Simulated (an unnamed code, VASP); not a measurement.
**In3GaP4: VASP beside the unnamed code**

One calculation is typed for both programs; each brings its own data sets. How far apart do they land? The cell is generated by rule, not measured, and may not be a known phase. The cell is taken from a series of runs on this material, whose earlier steps may have relaxed, scaled, displaced or heated it; both programs get it as it stands.

Calculated with the unnamed code; plane waves, with VASP 6.6.1 beside it; LDA, spin-orbit coupling.

The structure was built from a prototype and need not be the compound's stable phase.

**1. The structure**

It takes space group Amm2 (No. 38, orthorhombic). Conventional cell: a = 4.040 Å, b = 8.091 Å, c = 11.457 Å, α = 90.00°, β = 90.00°, γ = 90.00°. Nearest to In lie 4 P at 2.49 to 2.54 Å. In has 4 P at 2.48 to 2.51 Å nearest. Nearest to Ga lie 4 P at 2.37 to 2.41 Å. Nearest to P lie 1 Ga at 2.37 Å and 3 In at 2.51 Å. Nearest to P lie 4 In at 2.48 to 2.49 Å. P has 2 Ga at 2.41 Å and 2 In at 2.54 Å nearest. It derives from GaP. Farther neighbours are not listed.

As a file:

```cif
data_structure
_symmetry_space_group_name_H-M 'P 1'
_symmetry_Int_Tables_number 1
_cell_length_a 8.0912
_cell_length_b 8.0931
_cell_length_c 8.0931
_cell_angle_alpha 59.886
_cell_angle_beta 60.008
_cell_angle_gamma 60.008
_cell_volume 374.46
loop_
_atom_site_label
_atom_site_type_symbol
_atom_site_fract_x
_atom_site_fract_y
_atom_site_fract_z
_atom_site_occupancy
In1 In 0.00084 0.00008 0.00008 1
In2 In 0.00095 0.49905 0.99905 1
In3 In 0.49901 0.00008 0.00008 1
In4 In 0.00084 0.50008 0.50008 1
In5 In 0.00095 0.99905 0.49905 1
In6 In 0.49901 0.50008 0.50008 1
Ga7 Ga 0.50003 0.49997 0.99997 1
Ga8 Ga 0.50003 0.99997 0.49997 1
P9 P 0.85854 0.38047 0.88047 1
P10 P 0.87508 0.87492 0.87492 1
P11 P 0.38503 0.86497 0.86497 1
P12 P 0.38053 0.38047 0.88047 1
P13 P 0.85854 0.88047 0.38047 1
P14 P 0.87508 0.37492 0.37492 1
P15 P 0.38503 0.36497 0.36497 1
P16 P 0.38053 0.88047 0.38047 1
```

**2. VASP: single point, LDA, spin-orbit coupling**

With cell and atoms fixed, the geometry can't cause a difference; cores, projectors, grids and the points listed under the comparison can.

Lines of VASP's logs that name or quote its potential files are left out.

File INCAR:

```
SYSTEM = In3GaP4
PREC = Accurate
ENCUT = 400
EDIFF = 1E-06
NELM = 200
ISMEAR = -1
SIGMA = 0.02
LREAL = .FALSE.
ALGO = Normal
GGA = PW92
LNONCOLLINEAR = .TRUE.
MAGMOM = 0 0 0 0 0 0 0 0 0 0 0 0 0 0 0 0 0 0 0 0 0 0 0 0 0 0 0 0 0 0 0 0 0 0 0 0 0 0 0 0 0 0 0 0 0 0 0 0
NBANDS = 178
GGA_COMPAT = .FALSE.
LASPH = .TRUE.
LSORBIT = .TRUE.
LORBIT = 11
LWAVE = .FALSE.
LCHARG = .FALSE.
ISIF = 2
EFERMI = MIDGAP
KPAR = 4
```

File POSCAR:

```
In3GaP4
1.0
    0.0000000000      5.7213290320     -5.7213290320
    5.7283515580      5.7170704609     -0.0042585711
    5.7283515580      0.0042585711     -5.7170704609
In Ga P
6 2 8
Direct
    0.0008364401      0.0000788403      0.0000788403
    0.0009457035      0.4990542965      0.9990542965
    0.4990058793      0.0000788403      0.0000788403
    0.0008364401      0.5000788403      0.5000788403
    0.0009457035      0.9990542965      0.4990542965
    0.4990058793      0.5000788403      0.5000788403
    0.5000326115      0.4999673885      0.9999673885
    0.5000326115      0.9999673885      0.4999673885
    0.8585354847      0.3804661351      0.8804661351
    0.8750773538      0.8749226462      0.8749226462
    0.3850342821      0.8649657179      0.8649657179
    0.3805322451      0.3804661351      0.8804661351
    0.8585354847      0.8804661351      0.3804661351
    0.8750773538      0.3749226462      0.3749226462
    0.3850342821      0.3649657179      0.3649657179
    0.3805322451      0.8804661351      0.3804661351
```

File KPOINTS:

```
Automatic mesh
0
Gamma
4 4 4
0 0 0
```

The projector-augmented-wave data sets are In_d, Ga_d and P (LDA family, release 64).

Launch:

```sh
$ mpirun -np 4 vasp_ncl
```

Numbers of over 12 decimals in the logs are rounded to 6 here.

Output:

```text
[banner, memory and clock lines left out]
running    4 mpi-ranks, on    1 nodes
 distrk:  each k-point on    1 cores,    4 groups
 distr:  one band on    1 cores,    1 groups

 POSCAR found type information on POSCAR InGaP
 POSCAR found :  3 types and      16 ions
|                                                                             |
|               ----> ADVICE to this user running VASP <----                  |
|                                                                             |
|     You enforced a specific xc type in the INCAR file but a different       |
|     [... a line on the potential file left out ...]
|     I HOPE YOU KNOW WHAT YOU ARE DOING!                                     |
|                                                                             |

 LDA part: xc-table for (Slater(with rela. corr.)+PW92), standard interpolation
 POSCAR, INCAR and KPOINTS ok, starting setup
 FFT: planning ... GRIDC
 FFT: planning ... GRID_SOFT
 FFT: planning ... GRID
 WAVECAR not read
 entering main loop
       N       E                     dE             d eps       ncg     rms          rms(c)
DAV:   1     0.156739307672E+04    0.15674E+04   -0.50928E+04  9256   0.171E+03
DAV:   2     0.256976645222E+03   -0.13104E+04   -0.12701E+04  9256   0.502E+02
DAV:   3    -0.474194545863E+02   -0.30440E+03   -0.28287E+03 10576   0.232E+02
DAV:   4    -0.803483464067E+02   -0.32929E+02   -0.32198E+02 11730   0.728E+01
DAV:   5    -0.820519361759E+02   -0.17036E+01   -0.16870E+01 14240   0.173E+01    0.184E+01
DAV:   6    -0.791038790134E+02    0.29481E+01   -0.56350E+00 12984   0.179E+01    0.928E+00
DAV:   7    -0.788064434062E+02    0.29744E+00   -0.29302E+00 14048   0.590E+00    0.351E+00
DAV:   8    -0.787672443576E+02    0.39199E-01   -0.31106E-01 12686   0.368E+00    0.280E+00
DAV:   9    -0.787621074125E+02    0.51369E-02   -0.56682E-02 13776   0.844E-01    0.139E+00
DAV:  10    -0.787608509761E+02    0.12564E-02   -0.30889E-02 12924   0.133E+00    0.671E-01
DAV:  11    -0.787589821479E+02    0.18688E-02   -0.76575E-03 12272   0.761E-01    0.127E-01
DAV:  12    -0.787590456363E+02   -0.63488E-04   -0.89230E-04 12488   0.228E-01    0.106E-01
DAV:  13    -0.787590522510E+02   -0.66147E-05   -0.78042E-05 15392   0.450E-02    0.106E-01
DAV:  14    -0.787590521617E+02    0.89218E-07   -0.25916E-06  9664   0.741E-03
   1 F= -.78759052E+02 E0= -.78759052E+02  d E =-.198440E-07  mag=     0.0000     0.0000     0.0000
```

From OUTCAR (step 2):

```text
ion  position               nearest neighbor table
   1  0.001  0.000  0.000-  10 2.49   9 2.51  13 2.51  11 2.54
   2  0.001  0.499  0.999-  10 2.48  14 2.48  12 2.51   9 2.51
   3  0.499  0.000  0.000-  10 2.49  12 2.51  16 2.51  11 2.54
   4  0.001  0.500  0.500-  14 2.49  13 2.51   9 2.51  15 2.54
   5  0.001  0.999  0.499-  10 2.48  14 2.48  13 2.51  16 2.51
   6  0.499  0.500  0.500-  14 2.49  16 2.51  12 2.51  15 2.54
   7  0.500  0.500  1.000-   9 2.37  12 2.37  11 2.41  15 2.41
   8  0.500  1.000  0.500-  13 2.37  16 2.37  15 2.41  11 2.41
   9  0.859  0.380  0.880-   7 2.37   2 2.51   4 2.51   1 2.51
  10  0.875  0.875  0.875-   2 2.48   5 2.48   3 2.49   1 2.49
  11  0.385  0.865  0.865-   7 2.41   8 2.41   1 2.54   3 2.54
  12  0.381  0.380  0.880-   7 2.37   2 2.51   3 2.51   6 2.51
  13  0.859  0.880  0.380-   8 2.37   5 2.51   1 2.51   4 2.51
  14  0.875  0.375  0.375-   2 2.48   5 2.48   4 2.49   6 2.49
  15  0.385  0.365  0.365-   7 2.41   8 2.41   4 2.54   6 2.54
  16  0.381  0.880  0.380-   8 2.37   5 2.51   6 2.51   3 2.51

  LATTYP: Found a body centered orthorhombic cell.
 ALAT       =     8.0791360538
 B/A-ratio  =     1.0014908844
 C/A-ratio  =     1.4180604262

 Subroutine GETGRP returns: Found  4 space group operations
 (whereof  2 operations were pure point group operations)

The static configuration has the point symmetry C_1h.
 The point group associated with its full space group is C_2v.

 Found     26 irreducible k-points:

   k-points           NKPTS =     26   k-points in BZ     NKDIM =     26   number of bands    NBANDS=    178

   dimension x,y,z NGX =    54 NGY =   54 NGZ =   54
   dimension x,y,z NGXF=   108 NGYF=  108 NGZF=  108

   ENCUT  =  400.0 eV  29.40 Ry    5.42 a.u.  13.19 13.20 13.20*2*pi/ulx,y,z

   NELECT =     144.0000    total number of electrons

 k-points in reciprocal lattice and weights: Automatic mesh
   0.00000000  0.00000000  0.00000000       0.016
   0.25000000  0.00000000  0.00000000       0.031
  -0.25000000 -0.00000000  0.00000000       0.031
   0.50000000  0.00000000  0.00000000       0.031
   0.00000000  0.25000000  0.00000000       0.031
   0.00000000 -0.25000000  0.00000000       0.031
   0.25000000  0.25000000 -0.00000000       0.062
   0.50000000  0.25000000  0.00000000       0.062
   0.50000000 -0.25000000  0.00000000       0.062
[...]
0.50000000 -0.25000000  0.25000000       0.031
   0.00000000  0.50000000  0.50000000       0.016

 average (electrostatic) potential at core
       1 -95.1103       2 -95.0644       3 -95.1103       4 -95.1103       5 -95.0644
       6 -95.1103       7 -66.0799       8 -66.0799       9 -83.9303      10 -83.7486
      11 -84.1032      12 -83.9303      13 -83.9303      14 -83.7486      15 -84.1032
      16 -83.9303

 E-fermi :   5.5083

 k-point     1 :       0.0000    0.0000    0.0000
  band No.  band energies     occupation
    ...
    140       5.0858      1.00000
    141       5.1793      1.00000
    142       5.1793      1.00000
    143       5.2319      1.00000
    144       5.2319      1.00000
    145       5.7833      0.00000
    146       5.7833      0.00000
    147       6.3800      0.00000
    148       6.3800      0.00000
    149       6.4865      0.00000
    ...

 k-point     2 :       0.2500    0.0000    0.0000
  band No.  band energies     occupation
    ...
    140       4.3116      1.00000
    141       4.9437      1.00000
    142       4.9443      1.00000
    143       5.0319      1.00000
    144       5.0409      1.00000
    145       6.3628      0.00000
    146       6.3651      0.00000
    147       6.9268      0.00000
    148       6.9318      0.00000
    149       6.9678      0.00000
    ...

 k-point     3 :      -0.2500   -0.0000    0.0000
  band No.  band energies     occupation
    ...
    140       4.3116      1.00000
    141       4.9437      1.00000
    142       4.9443      1.00000
    143       5.0319      1.00000
    144       5.0409      1.00000
    145       6.3628      0.00000
    146       6.3651      0.00000
    147       6.9268      0.00000
    148       6.9318      0.00000
    149       6.9678      0.00000
    ...

  Total       -0.4564290     -0.4521654     -0.4521654      0.0000000      0.0344123      0.0000000
  in kB       -1.9528878     -1.9346456     -1.9346456      0.0000000      0.1472374      0.0000000
  external PRESSURE =      -1.9407264 kB  Pullay stress =       0.0000000 kB

  energy-cutoff  :      400.00
  volume of cell :      374.46
      direct lattice vectors                 reciprocal lattice vectors
     0.000000000  5.721329032 -5.721329032    -0.087285146  0.087392282 -0.087392282
     5.728351558  5.717070461 -0.004258571     0.087285146  0.087522574  0.087522574
     5.728351558  0.004258571 -5.717070461     0.087285146 -0.087522574 -0.087522574

 POSITION                                       TOTAL-FORCE (eV/Angst)
 -----------------------------------------------------------------------------------
      0.00090      0.00524     -0.00524        -0.001163     -0.000821      0.000821
      8.58169      2.86279     -5.71920         0.003016     -0.000000      0.000000
      0.00090      2.85543     -2.85543        -0.001163      0.000821     -0.000821
      5.72925      2.86590     -2.86590        -0.001163     -0.000821      0.000821
      8.58169      5.71920     -2.86279         0.003016     -0.000000      0.000000
      5.72925      5.71609     -5.71609        -0.001163      0.000821     -0.000821
      8.59215      5.72346     -8.57986        -0.004492      0.000000     -0.000000
      8.59215      8.57986     -5.72346        -0.004492      0.000000     -0.000000
      7.22306      7.09087     -9.94727         0.000622      0.001096     -0.001096
     10.02373     10.01233    -10.01233        -0.001266     -0.000000     -0.000000
      9.90966      7.15166     -7.15166         0.003825     -0.000000      0.000000
      7.22306      4.35605     -7.21246         0.000622     -0.001096      0.001096
      7.22306      9.94727     -7.09087         0.000622      0.001096     -0.001096
      4.29538      7.15166     -7.15166        -0.001266      0.000000     -0.000000
      4.18130      4.29100     -4.29100         0.003825     -0.000000      0.000000
      7.22306      7.21246     -4.35605         0.000622     -0.001096      0.001096
 -----------------------------------------------------------------------------------
    total drift:                               -0.000769      0.000002     -0.000002

  FREE ENERGIE OF THE ION-ELECTRON SYSTEM (eV)
  ---------------------------------------------------
  free  energy   TOTEN  =       -78.7590521617 eV

  energy  without entropy=      -78.7590521419  energy(sigma->0) =      -78.75905215

 Spin-Orbit-Coupling matrix elements
 Ion:    1  E_soc:     -0.0767256
 Ion:    2  E_soc:     -0.0772362
 Ion:    3  E_soc:     -0.0767256
 Ion:    4  E_soc:     -0.0767256
 Ion:    5  E_soc:     -0.0772362
 Ion:    6  E_soc:     -0.0767256
 Ion:    7  E_soc:     -0.0118187
 Ion:    8  E_soc:     -0.0118187
 Ion:    9  E_soc:     -0.0011274
 Ion:   10  E_soc:     -0.0011923
 Ion:   11  E_soc:     -0.0010685
 Ion:   12  E_soc:     -0.0011274
 Ion:   13  E_soc:     -0.0011274
 Ion:   14  E_soc:     -0.0011923
 Ion:   15  E_soc:     -0.0010685
 Ion:   16  E_soc:     -0.0011274

 total charge
# of ion       s       p       d       tot
------------------------------------------
    1        0.848   0.823   9.900  11.570
    2        0.849   0.844   9.904  11.596
    3        0.848   0.823   9.900  11.570
    4        0.848   0.823   9.900  11.570
    5        0.849   0.844   9.904  11.596
    6        0.848   0.823   9.900  11.570
    7        0.872   0.801  10.006  11.679
    8        0.872   0.801  10.006  11.679
    9        1.032   1.502   0.000   2.534
   10        1.031   1.526   0.000   2.557
   11        1.033   1.475   0.000   2.508
   12        1.032   1.502   0.000   2.534
   13        1.032   1.502   0.000   2.534
   14        1.031   1.526   0.000   2.557
   15        1.033   1.475   0.000   2.508
   16        1.032   1.502   0.000   2.534
--------------------------------------------------
tot         15.090  18.590  79.419 113.099

 magnetization (x)
# of ion       s       p       d       tot
------------------------------------------
    1        0.000   0.000   0.000   0.000
    2       -0.000   0.000   0.000   0.000
    3        0.000   0.000   0.000   0.000
    4        0.000   0.000   0.000   0.000
    5       -0.000   0.000   0.000   0.000
    6        0.000   0.000   0.000   0.000
    7        0.000   0.000   0.000   0.000
    8        0.000   0.000   0.000   0.000
    9        0.000  -0.000   0.000  -0.000
   10        0.000   0.000   0.000   0.000
   11       -0.000   0.000   0.000   0.000
   12       -0.000  -0.000   0.000  -0.000
   13        0.000  -0.000   0.000  -0.000
   14        0.000   0.000   0.000   0.000
   15       -0.000   0.000   0.000   0.000
   16       -0.000  -0.000   0.000  -0.000
--------------------------------------------------
tot         -0.000  -0.000   0.000  -0.000

 magnetization (y)
# of ion       s       p       d       tot
------------------------------------------
    1        0.000  -0.000  -0.000   0.000
    2        0.000   0.000   0.000   0.000
    3       -0.000   0.000   0.000  -0.000
    4        0.000  -0.000  -0.000   0.000
    5        0.000   0.000   0.000   0.000
    6       -0.000   0.000   0.000  -0.000
    7       -0.000  -0.000   0.000  -0.000
    8        0.000  -0.000   0.000  -0.000
    9        0.000   0.000   0.000   0.000
   10        0.000  -0.000   0.000  -0.000
   11        0.000   0.000   0.000   0.000
   12       -0.000  -0.000   0.000  -0.000
   13        0.000   0.000   0.000   0.000
   14        0.000  -0.000   0.000  -0.000
   15        0.000   0.000   0.000   0.000
   16       -0.000  -0.000   0.000  -0.000
--------------------------------------------------
tot          0.000  -0.000   0.000  -0.000

 magnetization (z)
# of ion       s       p       d       tot
------------------------------------------
    1        0.000  -0.000  -0.000   0.000
    2       -0.000   0.000  -0.000   0.000
    3       -0.000   0.000   0.000  -0.000
    4        0.000  -0.000  -0.000   0.000
    5       -0.000   0.000  -0.000   0.000
    6       -0.000   0.000   0.000  -0.000
    7       -0.000   0.000  -0.000   0.000
    8        0.000   0.000  -0.000   0.000
    9        0.000   0.000   0.000   0.000
   10        0.000  -0.000   0.000  -0.000
   11       -0.000   0.000   0.000  -0.000
   12       -0.000  -0.000   0.000  -0.000
   13        0.000   0.000   0.000   0.000
   14        0.000  -0.000   0.000  -0.000
   15       -0.000   0.000   0.000  -0.000
   16       -0.000  -0.000   0.000  -0.000
--------------------------------------------------
tot         -0.000  -0.000  -0.000  -0.000

[... 3 further parts left out ...]
```

The run ends at a pressure of -0.19 GPa, with forces up to 0.0045 eV/Å.

(Continued in part 2 of 2.)

[Lines on the potential files, build, host, timing and source positions are cut from VASP's logs without a mark.]

[Logs are printed without paths, hosts, clocks, repeated set-up lines and the standing remarks that a program may print on its own settings, such as how far it seeks lower states.]

[Hosts, paths, dates, database ids (printed as entryN), source tags and the programs' standing remarks are cut or masked in the printed files.]

[VASP runs that did not converge can be left out without a line of their own.]
